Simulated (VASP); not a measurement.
# Ga2PN (R3m) in VASP: a series of runs

The runs below take Ga2PN through band structure, with r2SCAN, PBEsol, PBE.

All numbers are computed with VASP 6.6.1; they aren't measurements. Logs are shortened: lines on timing, memory, paths and dates and some standing lists are left out, and cuts for length are marked.

**1. The crystal as given**

Symmetry: R3m, No. 160, trigonal system. Conventional cell: a = 3.525 Å, b = 3.525 Å, c = 17.458 Å, α = 90.00°, β = 90.00°, γ = 120.00°. Ga (site symmetry 3m) is surrounded by 3 N at 2.11 Å and 1 P at 2.34 Å. Ga (site symmetry 3m) has 1 N at 1.96 Å and 3 P at 2.25 Å as nearest neighbours. Around N (site symmetry 3m) lie 4 Ga at 1.96 to 2.11 Å. P (site symmetry 3m) has 4 Ga at 2.25 to 2.34 Å as nearest neighbours.

The cell comes from a database or a generator and needn't be the stable form of this composition.

**2. Band structure, r2SCAN**

The input, INCAR:

```
SYSTEM = Ga2PN
ALGO = Normal
EDIFF = 1E-6
ENCUT = 520
ISIF = 2
ISMEAR = 0
LASPH = .True.
LCHARG = .False.
LMIXTAU = .True.
LREAL = .False.
LWAVE = .False.
METAGGA = R2SCAN
NBANDS = 26
NELM = 100
PREC = Accurate
SIGMA = 0.02
```

The input, KPOINTS:

```
k-points
0
Gamma
  8 8 8
  0 0 0
```

The input, POSCAR:

```
Ga2PN                                   
1.0
    0.0000000000     -2.4922935933     -2.4922935933
   -2.4922935933      0.0000000000     -2.4922935933
    2.5289889453      2.5289889453     -5.0212825386
  Ga              N               P             
     2     1     1
Direct
     0.5102723271978754    0.5102723271978754    0.4691830184063737
     0.9878417789273208    0.9878417789273208    0.0364746632180372
     0.8756824929108191    0.8756824929108191    0.3729525212675435
     0.3762034009639849    0.3762034009639849    0.8713897971080459
```

The input, KPOINTS_OPT:

```
path GLB1,BZGX,QFP1Z,LP
15
line-mode
reciprocal
 0.0000000000  0.0000000000  0.0000000000  G
 0.0000000000 -0.5000000000  0.0000000000  L

 0.0000000000 -0.5000000000  0.0000000000  L
 0.3750000000 -0.3125000000  0.1875000000  B1

 0.3125000000 -0.3125000000  0.5000000000  B
 0.0000000000  0.0000000000  0.5000000000  Z

 0.0000000000  0.0000000000  0.5000000000  Z
 0.0000000000  0.0000000000  0.0000000000  G

 0.0000000000  0.0000000000  0.0000000000  G
 0.3437500000 -0.3437500000  0.0000000000  X

 0.3437500000 -0.3125000000  0.3437500000  Q
 0.5000000000  0.0000000000  0.5000000000  F

 0.5000000000  0.0000000000  0.5000000000  F
 0.4687500000  0.0000000000  0.6562500000  P1

 0.4687500000  0.0000000000  0.6562500000  P1
 0.0000000000  0.0000000000  0.5000000000  Z

 0.0000000000 -0.5000000000  0.0000000000  L
 0.0000000000 -0.4687500000  0.3437500000  P
```

Potentials or basis: VASP PAW PBE potentials, release 64 (Ga_d, N, P).

Started as:

```console
$ cat potpaw_PBE.64/Ga_d/POTCAR potpaw_PBE.64/N/POTCAR potpaw_PBE.64/P/POTCAR > POTCAR
$ mpirun -np 1 vasp_std > vasp.out
```

OUTCAR:

```text
SYSTEM = Ga2PN
   EDIFF = 1E-6
   ENCUT = 520
   ISIF = 2
   ISMEAR = 0
   LASPH = .True.
   LREAL = .False.
   METAGGA = R2SCAN
   NELM = 100
   PREC = Accurate

 ion  position               nearest neighbor table
   1  0.510  0.510  0.469-   3 2.11   3 2.11   3 2.11   4 2.34
   2  0.988  0.988  0.036-   3 1.96   4 2.25   4 2.25   4 2.25
   3  0.876  0.876  0.373-   2 1.96   1 2.11   1 2.11   1 2.11
   4  0.376  0.376  0.871-   2 2.25   2 2.25   2 2.25   1 2.34

  LATTYP: Found a trigonal (rhomboedric) cell.
 ALAT       =     6.1648072560
 COS(alpha) =     0.8365596075

  Lattice vectors:

 A1 = (   2.5289889453,   5.0212825386,  -2.5289889453)
 A2 = (   5.0212825386,   2.5289889453,  -2.5289889453)
 A3 = (   2.5289889453,   2.5289889453,  -5.0212825386)

Analysis of symmetry for initial positions (statically):
=====================================================================
 Subroutine PRICEL returns:
 Original cell was already a primitive cell.

 Routine SETGRP: Setting up the symmetry group for a
 trigonal (rhombohedral) supercell.

 Subroutine GETGRP returns: Found  6 space group operations
 (whereof  6 operations were pure point group operations)
 out of a pool of 12 trial point group operations.

The static configuration has the point symmetry C_3v.

Analysis of symmetry for dynamics (positions and initial velocities):
=====================================================================
 Subroutine PRICEL returns:
 Original cell was already a primitive cell.

 Routine SETGRP: Setting up the symmetry group for a
 trigonal (rhombohedral) supercell.

 Subroutine GETGRP returns: Found  6 space group operations
 (whereof  6 operations were pure point group operations)
 out of a pool of 12 trial point group operations.

The dynamic configuration has the point symmetry C_3v.

 Subroutine INISYM returns: Found  6 space group operations
 (whereof  6 operations are pure point group operations),
 and found     1 'primitive' translations

----------------------------------------------------------------------------------------

                                     Primitive cell

  volume of cell :      62.6076

  direct lattice vectors                    reciprocal lattice vectors
     0.000000000 -2.492293593 -2.492293593     0.100674403 -0.300562435 -0.100674403
    -2.492293593  0.000000000 -2.492293593    -0.300562435  0.100674403 -0.100674403
     2.528988945  2.528988945 -5.021282539     0.099213629  0.099213629 -0.099213629

  length of vectors
     3.524635401  3.524635401  6.164807256     0.332578484  0.332578484  0.171843045

  position of ions in fractional coordinates (direct lattice)
     0.510272327  0.510272327  0.469183018
     0.987841779  0.987841779  0.036474663
     0.875682493  0.875682493  0.372952521
     0.376203401  0.376203401  0.871389797

  ion indices of the primitive-cell ions
   primitive index   ion index
                 1           1
                 2           2
                 3           3
                 4           4

----------------------------------------------------------------------------------------

 KPOINTS: k-points

Automatic generation of k-mesh.
 Grid dimensions read from file:
 generate k-points for:    8    8    8

 Generating k-lattice:

  Cartesian coordinates                     Fractional coordinates (reciprocal lattice)
     0.012584300 -0.037570304 -0.012584300     0.125000000  0.000000000  0.000000000
    -0.037570304  0.012584300 -0.012584300     0.000000000  0.125000000  0.000000000
     0.012401704  0.012401704 -0.012401704     0.000000000  0.000000000  0.125000000

  Length of vectors
     0.041572310  0.041572310  0.021480381

  Shift w.r.t. Gamma in fractional coordinates (k-lattice)
     0.000000000  0.000000000  0.000000000

 Subroutine IBZKPT returns following result:
 ===========================================

 Found     65 irreducible k-points:

 Following reciprocal coordinates:
            Coordinates               Weight
  0.000000  0.000000  0.000000      1.000000
  0.125000  0.000000  0.000000      6.000000
  0.250000  0.000000  0.000000      6.000000
  0.375000  0.000000 -0.000000      6.000000
  0.500000  0.000000  0.000000      3.000000
  0.125000  0.125000  0.000000      6.000000
[... 16 lines left out ...]
  0.250000  0.000000  0.125000      6.000000
  0.375000  0.000000  0.125000      6.000000
 [... further k-points ...]
   k-points           NKPTS =     65   k-points in BZ     NKDIM =     65   number of bands    NBANDS=     26
   number of dos      NEDOS =    301   number of ions     NIONS =      4
   total plane-waves  NPLWV =  37632
   dimension x,y,z NGX =    28 NGY =   28 NGZ =   48
   dimension x,y,z NGXF=    56 NGYF=   56 NGZF=   96
   ions per type =               2   1   1
   NGX,Y,Z   is equivalent  to a cutoff of  13.21, 13.21, 12.94 a.u.
   NGXF,Y,Z  is equivalent  to a cutoff of  26.41, 26.41, 25.89 a.u.
 SYSTEM =  Ga2PN
   PREC   = accura    normal or accurate (medium, high low for compatibility)
   ISTART =      0    job   : 0-new  1-cont  2-samecut
   ICHARG =      2    charge: 1-file 2-atom 10-const
   ISPIN  =      1    spin polarized calculation?
   LNONCOLLINEAR =      F non collinear calculations
   LSORBIT =      F    spin-orbit coupling
   LASPH  =      T    aspherical Exc in radial PAW
   ENCUT  =  520.0 eV  38.22 Ry    6.18 a.u.   6.55  6.55 11.46*2*pi/ulx,y,z
   NELM   =    100;   NELMIN=  2; NELMDL= -5     # of ELM steps
   EDIFF  = 0.1E-05   stopping-criterion for ELM
   LREAL  =      F    real-space projection
   EDIFFG = 0.1E-04   stopping-criterion for IOM
   NSW    =      0    number of steps for IOM
   IBRION =     -1    ionic relax: 0-MD 1-quasi-New 2-CG
   NFREE  =      0    steps in history (QN), initial steepest desc. (CG)
   ISIF   =      2    stress and relaxation
   ISYM   =      2    0-nonsym 1-usesym 2-fastsym
   POTIM  = 0.5000    time-step for ionic-motion
   TEBEG  =    0.0;   TEEND  =   0.0 temperature during run
   PSTRESS=    0.0 pullay stress
   NELECT =      36.0000    total number of electrons
   NUPDOWN=      -1.0000    fix difference up-down
   EMIN   =  10.00;   EMAX   =-10.00  energy-range for DOS
   EFERMI =   0.00;   METHOD = LEGACY
   ISMEAR =     0;   SIGMA  =   0.02  broadening in eV -4-tet -1-fermi 0-gaus
   EFERMI_NEDOS =   21; number of points for ismear=-14 and -15
   IALGO  =     38    algorithm
   IMIX   =      4    mixing-type and parameters
     AMIX     =   0.40;   BMIX     =  1.00
     AMIX_MAG =   1.60;   BMIX_MAG =  1.00
  volume/ion in A,a.u.               =      15.65       105.62
  Fermi-wavevector in a.u.,A,eV,Ry     =   1.361340  2.572560 25.214955  1.853247
  Thomas-Fermi vector in A             =   2.487925
   LORBIT       =      0    0 simple, 1 ext, 2 COOP (PROOUT), +10 PAW based schemes
   METAGGA = R2SCAN    functional components
   LHFCALC =     F    Hartree Fock is set to
   AEXX    =    0.0000 exact exchange contribution
   IVDW    =     0    specifies the selected vdW correction
   LEPSILON=     F    determine dielectric tensor
   LRPA    =     F    only Hartree local field effects (RPA)
 non-spin polarized calculation
 Gauss-broadening in eV      SIGMA  =   0.02
  energy-cutoff  :      520.00
  volume of cell :       62.61
 maximum number of plane-waves:      1719
 NGX is ok and might be reduce to    28
   NGX = 13   NGY = 13   NGZ = 23

 number of electron      35.9999994 magnetization

 Free energy of the ion-electron system (eV)
  ---------------------------------------------------
  ext. energy  EPLUGINS =         0.00000000
  ---------------------------------------------------
  free energy    TOTEN  =       -42.19625896 eV

  energy without entropy =      -42.19616644  energy(sigma->0) =      -42.19621270

 E-fermi :   5.8460     XC(G=0): -11.4155

 val. band max:        5.8382395680   @ k =   0.0000   0.0000   0.1250
 cond. band min:       5.8656782028   @ k =   0.0000   0.0000   0.0000
 fundamental gap:      0.0274386348
 Fermi energy:         5.8460141110

 k-point     1 :       0.0000    0.0000    0.0000
  band No.  band energies     occupation
      1     -11.3448      2.00000
      2     -10.1431      2.00000
      3     -10.1429      2.00000
      4     -10.1275      2.00000
      5     -10.0402      2.00000
      6     -10.0402      2.00000
[... 18 lines left out ...]
     25      12.3109      0.00000
     26      13.9799      0.00000

 k-point     2 :       0.1250    0.0000    0.0000
  band No.  band energies     occupation
      1     -11.3049      2.00000
      2     -10.1910      2.00000
      3     -10.1323      2.00000
      4     -10.0486      2.00000
      5     -10.0375      2.00000
      6     -10.0158      2.00000
[... 18 lines left out ...]
     25      12.7392      0.00000
     26      14.4489      0.00000

 k-point     3 :       0.2500    0.0000    0.0000
  band No.  band energies     occupation
      1     -11.2294      2.00000
      2     -10.2005      2.00000
      3     -10.1113      2.00000
      4     -10.0599      2.00000
      5     -10.0260      2.00000
      6      -9.8643      2.00000
[... 18 lines left out ...]
     25      14.1828      0.00000
     26      14.4417      0.00000

 k-point     4 :       0.3750    0.0000   -0.0000
  band No.  band energies     occupation
      1     -11.1804      2.00000
      2     -10.1909      2.00000
      3     -10.0985      2.00000
      4     -10.0720      2.00000
      5     -10.0055      2.00000
      6      -9.7570      2.00000
[... 18 lines left out ...]
     25      14.5243      0.00000
     26      15.5631      0.00000
[... 496 lines left out ...]
      1     -11.3397      2.00000
      2     -10.1428      2.00000
      3     -10.1426      2.00000
      4     -10.1192      2.00000
      5     -10.0400      2.00000
      6     -10.0399      2.00000
[... 18 lines left out ...]
     25      12.3963      0.00000
     26      14.1865      0.00000

 k-point    23 :       0.2500    0.0000    0.1250
  band No.  band energies     occupation
      1     -11.2308      2.00000
      2     -10.2027      2.00000
      3     -10.1124      2.00000
      4     -10.0592      2.00000
      5     -10.0260      2.00000
      6      -9.8645      2.00000
[... 18 lines left out ...]
     25      14.2700      0.00000
     26      14.9036      0.00000

 k-point    24 :       0.3750    0.0000    0.1250
  band No.  band energies     occupation
      1     -11.1821      2.00000
      2     -10.1945      2.00000
      3     -10.0998      2.00000
      4     -10.0717      2.00000
      5     -10.0054      2.00000
      6      -9.7500      2.00000
[... 18 lines left out ...]
     25      15.5926      0.00000
     26      15.7028      0.00000

 [... further k-points ...]
[... 5 lines left out ...]
  --------------------------------------------------------------------------------------
  -------------------------------------------------------------------------------------
  Total        0.0076307      0.0076307      0.0076307      0.0028087     -0.0028087     -0.0028087
  in kB        0.1952750      0.1952750      0.1952750      0.0718768     -0.0718768     -0.0718768
  external PRESSURE =       0.1952750 kB  Pullay stress =       0.0000000 kB

 VOLUME and BASIS-vectors are now :
 -----------------------------------------------------------------------------
  energy-cutoff  :      520.00
  volume of cell :       62.61
      direct lattice vectors                 reciprocal lattice vectors
     0.000000000 -2.492293593 -2.492293593     0.100674403 -0.300562435 -0.100674403
    -2.492293593  0.000000000 -2.492293593    -0.300562435  0.100674403 -0.100674403
     2.528988945  2.528988945 -5.021282539     0.099213629  0.099213629 -0.099213629

 POSITION                                       TOTAL-FORCE (eV/Angst)
 -----------------------------------------------------------------------------------
     -0.08519     -0.08519     -4.89940         0.001881      0.001881     -0.001881
     -2.36975     -2.36975     -5.10713        -0.012174     -0.012174      0.012174
     -1.23927     -1.23927     -6.23762         0.004526      0.004526     -0.004526
      1.26613      1.26613     -6.25071         0.005767      0.005767     -0.005767
 -----------------------------------------------------------------------------------
    total drift:                               -0.009628     -0.009628      0.010241

  FREE ENERGIE OF THE ION-ELECTRON SYSTEM (eV)
  ---------------------------------------------------
  free  energy   TOTEN  =       -42.1962589557 eV

  energy  without entropy=      -42.1961664375  energy(sigma->0) =      -42.19621270
```

Run time: 7.1 min. Hardware: 1 thread of Intel Xeon 6975P-C (Granite Rapids), shared host; peak memory 0.3 GiB.

Results:

| Item | Value |
| --- | --- |
| Free energy | -42.1963 eV |
| Pressure | 0.0 GPa |
| Largest force | 0.021 eV/Å |
| Band gap along the path | none (metal or under the smearing width) |

Forces on the atoms (eV/Å):
```
Ga   0.002  0.002 -0.002
Ga  -0.012 -0.012  0.012
N    0.005  0.005 -0.005
P    0.006  0.006 -0.006
```

Levels at the corners of the path, in eV from the Fermi level:
```
point  band 15  band 16  band 17  band 18  band 19  band 20  band 21  band 22
    Γ    -2.92    -1.59    -0.88     0.02     0.02     4.37     5.26     5.26
    L    -4.61    -4.34    -3.94    -2.06     2.31     3.27     3.63     5.20
    L    -4.61    -4.34    -3.94    -2.06     2.31     3.27     3.63     5.20
   B1    -5.35    -4.70    -3.65    -2.94     2.50     3.28     4.08     6.45
    B    -5.35    -4.70    -3.65    -2.94     2.50     3.28     4.08     6.45
    Z    -2.87    -2.87    -0.16    -0.16     0.86     3.82     4.90     5.55
    Z    -2.87    -2.87    -0.16    -0.16     0.86     3.82     4.90     5.55
    Γ    -2.92    -1.59    -0.88     0.02     0.02     4.37     5.26     5.26
    Γ    -2.92    -1.59    -0.88     0.02     0.02     4.37     5.26     5.26
    X    -5.51    -4.63    -3.75    -2.97     2.50     3.72     3.97     5.96
    Q    -5.51    -4.63    -3.75    -2.97     2.50     3.72     3.97     5.96
    F    -4.16    -4.01    -2.25    -1.63     0.76     2.49     2.61     5.84
    F    -4.16    -4.01    -2.25    -1.63     0.76     2.49     2.61     5.84
   P1    -4.12    -4.10    -2.86    -1.73     1.13     2.74     2.98     5.39
   P1    -4.12    -4.10    -2.86    -1.73     1.13     2.74     2.98     5.39
    Z    -2.87    -2.87    -0.16    -0.16     0.86     3.82     4.90     5.55
    L    -4.61    -4.34    -3.94    -2.06     2.31     3.27     3.63     5.20
    P    -4.12    -4.10    -2.86    -1.73     1.13     2.74     2.98     5.39
```

Caveat: the PAW data sets were made with another functional, which shifts forces and pressure a little.

**3. Band structure, PBEsol**

This run uses another cell than the first one, of 12.58 Å³/atom, 0.804 times its volume.

The input, INCAR:

```
PREC     = Accurate       # precision mode
ENCUT    = 200            # plane-wave cutoff, eV
EDIFF    = 1E-6           # SCF threshold, eV
ISMEAR   = 0              # smearing method
SIGMA    = 0.02           # smearing width, eV
LREAL    = False          # projectors in reciprocal space
LASPH    = True           # aspherical terms in the spheres
NELM     = 60             # most SCF steps
ALGO     = Normal         # electronic algorithm
ISIF     = 2              # what is computed and relaxed
LWAVE    = False          # write WAVECAR
LCHARG   = False          # write CHGCAR
GGA      = PS             # functional
NBANDS   = 26             # bands
```

The input, KPOINTS:

```
Automatic mesh
0
Gamma
  8 8 8
```

The input, POSCAR:

```
Ga2PN                                   
1.0
   -0.0000000000     -2.3079117827     -2.3079117827
   -2.3079117827     -0.0000000000     -2.3079117827
    2.3795786431      2.3795786431     -4.6874904258
  Ga              N               P             
     2     1     1
Direct
     0.5120196714798906    0.5120196714798907    0.4639409855603284
     0.9859502018284324    0.9859502018284324    0.0421493945147032
     0.8724811406146356    0.8724811406146356    0.3825565781560937
     0.3795489860770419    0.3795489860770419    0.8613530417688752
```

Edit KPOINTS_OPT of step 2 so:

```diff
@@ -1,3 +1,3 @@
 path GLB1,BZGX,QFP1Z,LP
-15
+10
 line-mode
```

Potentials or basis: VASP PAW PBE potentials, release 64 (Ga_d, N, P).

Started as:

```console
$ cat potpaw_PBE.64/Ga_d/POTCAR potpaw_PBE.64/N/POTCAR potpaw_PBE.64/P/POTCAR > POTCAR
$ mpirun -np 1 vasp_std > vasp.out
```

It took 20 s on 1 thread of AMD EPYC 9R45 (Zen 5), shared host; peak memory 0.12 GiB.

The run converged, but a check on its numbers failed (symmetry, net force, bounds or a known fault of this set-up), so they aren't taken as properties of the crystal.

Caveat: the cutoff lies under the usual one of these potentials, so the numbers hold a large basis-set error; the pressure on the cell as given is tens of GPa; the PAW data sets were made with another functional, which shifts forces and pressure a little.

[end of part 1 of 2]
